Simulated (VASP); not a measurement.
Output of a VASP run:

File OSZICAR:
```
       N       E                     dE             d eps       ncg     rms          rms(c)
DAV:   1     0.169549588531E+03    0.16955E+03   -0.14692E+04  3360   0.130E+03
DAV:   2    -0.594562587953E+02   -0.22901E+03   -0.22188E+03  3920   0.370E+02
DAV:   3    -0.801508019587E+02   -0.20695E+02   -0.20277E+02  6460   0.768E+01
DAV:   4    -0.809784038095E+02   -0.82760E+00   -0.82308E+00  4212   0.171E+01
DAV:   5    -0.810162296752E+02   -0.37826E-01   -0.37791E-01  5312   0.279E+00    0.243E+01
DAV:   6    -0.688070385930E+02    0.12209E+02   -0.10530E+01  4600   0.235E+01    0.821E+00
DAV:   7    -0.655001931663E+02    0.33068E+01   -0.22236E+00  4128   0.119E+01    0.251E+00
DAV:   8    -0.670039402239E+02   -0.15037E+01   -0.20613E+00  4440   0.102E+01    0.157E+00
DAV:   9    -0.669253583094E+02    0.78582E-01   -0.27244E-01  3844   0.568E+00    0.101E+00
DAV:  10    -0.665366168622E+02    0.38874E+00   -0.96181E-02  4084   0.195E+00    0.313E-01
DAV:  11    -0.669845812098E+02   -0.44796E+00   -0.31705E-01  3488   0.503E+00    0.248E-01
DAV:  12    -0.669807099447E+02    0.38713E-02   -0.18787E-02  4368   0.119E+00    0.165E-01
DAV:  13    -0.669805726848E+02    0.13726E-03   -0.19415E-03  3976   0.365E-01    0.156E-01
DAV:  14    -0.669803497275E+02    0.22296E-03   -0.15074E-02  3668   0.981E-01    0.225E-01
DAV:  15    -0.669849549793E+02   -0.46053E-02   -0.19469E-03  3704   0.383E-01    0.108E-01
DAV:  16    -0.669855104266E+02   -0.55545E-03   -0.66227E-04  3924   0.203E-01    0.315E-02
DAV:  17    -0.669856991194E+02   -0.18869E-03   -0.22344E-04  4492   0.106E-01    0.180E-02
DAV:  18    -0.669856943684E+02    0.47510E-05   -0.24766E-05  4652   0.345E-02    0.111E-02
DAV:  19    -0.669856991051E+02   -0.47367E-05   -0.18258E-05  4048   0.334E-02    0.307E-03
DAV:  20    -0.669856993486E+02   -0.24347E-06   -0.20989E-06  2916   0.104E-02
   1 F= -.66985699E+02 E0= -.66985449E+02  d E =-.669857E+02
       N       E                     dE             d eps       ncg     rms          rms(c)
DAV:   1    -0.669858548508E+02   -0.15575E-03   -0.48715E-02  3384   0.196E+00    0.106E-01
DAV:   2    -0.669859847536E+02   -0.12990E-03   -0.19047E-03  4128   0.359E-01    0.465E-02
DAV:   3    -0.669859609938E+02    0.23760E-04   -0.42762E-04  3980   0.172E-01    0.267E-02
DAV:   4    -0.669859957155E+02   -0.34722E-04   -0.12444E-04  3872   0.994E-02    0.146E-02
DAV:   5    -0.669859964427E+02   -0.72723E-06   -0.34031E-05  3864   0.513E-02    0.655E-03
DAV:   6    -0.669860027068E+02   -0.62641E-05   -0.10682E-05  3896   0.297E-02    0.272E-03
DAV:   7    -0.669860033885E+02   -0.68170E-06   -0.10626E-06  2148   0.101E-02
   2 F= -.66986003E+02 E0= -.66985793E+02  d E =-.304040E-03
```

### OUTCAR
```
------------------------ aborting loop because EDIFF is reached ----------------------------------------
  FORCE on cell =-STRESS in cart. coord.  units (eV):
  Direction    XX          YY          ZZ          XY          YZ          ZX
  --------------------------------------------------------------------------------------
  Total        0.0222927      0.0339005      0.0375551      0.0000000      0.0000000      0.0000000
  in kB        0.5077125      0.7720769      0.8553110      0.0000000      0.0000000      0.0000000
  external PRESSURE =       0.7117001 kB  Pullay stress =       0.0000000 kB
  volume of cell :       70.35
      direct lattice vectors                 reciprocal lattice vectors
     1.885330039 -4.967687966  0.000000000     0.265205555 -0.100650444 -0.000000000
     1.885330039  4.967687966  0.000000000     0.265205555  0.100650444  0.000000000
     0.000000000 -0.000000000  3.755641991     0.000000000  0.000000000  0.266266061
 POSITION                                       TOTAL-FORCE (eV/Angst)
 -----------------------------------------------------------------------------------
      1.88533     -1.43984      0.93891         0.000000      0.002432     -0.000000
      1.88533      1.43984      2.81673         0.000000     -0.002432      0.000000
      1.88533     -4.19415      0.93891         0.000000     -0.012454      0.000000
      1.88533      4.19415      2.81673         0.000000      0.012454      0.000000
 -----------------------------------------------------------------------------------
    total drift:                                0.000000      0.000000      0.000000
  FREE ENERGIE OF THE ION-ELECTRON SYSTEM (eV)
  ---------------------------------------------------
  free  energy   TOTEN  =       -66.9860033885 eV

  energy  without entropy=      -66.9853715203  energy(sigma->0) =      -66.98579277

 reached required accuracy - stopping structural energy minimisation
```
(Selected blocks of OUTCAR.)

File POSCAR:
```
ZrSi
1
    1.8842709715    -4.9712514212     0.0000000000
    1.8842709715     4.9712514212     0.0000000000
    0.0000000000     0.0000000000     3.7573717313
Zr Si
2 2
Direct
  0.6450963060   0.3549036940   0.2500000000
  0.3549036940   0.6450963060   0.7500000000
  0.9218509555   0.0781490445   0.2500000000
  0.0781490445   0.9218509555   0.7500000000
```

Task: Write an INCAR and KPOINTS that could have produced this output.

Result: This is not unique; one that fits is the input of the run itself, r2SCAN meta-GGA, plane waves, VASP's PBE PAW potentials (set 64).

KPOINTS:
```
Automatic
0
gamma
8 8 7
0 0 0
```

### INCAR
```
ALGO = Normal
EDIFF = 1E-6
EDIFFG = -0.02
ENCUT = 400
IBRION = 2
ISIF = 3
ISMEAR = 1
LASPH = .True.
LCHARG = .False.
LMAXMIX = 4
LMIXTAU = .True.
LREAL = .False.
LWAVE = .False.
METAGGA = R2SCAN
NELM = 100
NSW = 60
PREC = Accurate
SIGMA = 0.1
SYSTEM = ZrSi
```

POTCAR, in this order: Zr_sv Si (PBE.64 set). Program: vasp_std.

The structure comes from a computed database's ZrSi entry (Cmcm); how it stands against other phases isn't given here. This run relaxes it. Symmetry was kept, so distortions that lower it aren't found. The start is the result of an earlier pass.
